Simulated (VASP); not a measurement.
Take AlSb (zinc blende), from the solid elements, with no thermal terms, in VASP with PAW potentials, and its formation energy.

### Question
One run gives -0.158 eV/atom. Which level is it?
A) PBE
B) LDA
C) PBEsol

### Answer
A, PBE.  The others give -0.134 (LDA), -0.107 (PBEsol).

Only levels that ran to the end are used. Left out are those held back, those with too coarse a band path, GW runs whose mesh misses a band edge, hybrids' fits of cells that aren't cubic and levels without matching references; a question may draw on a part of the rest.
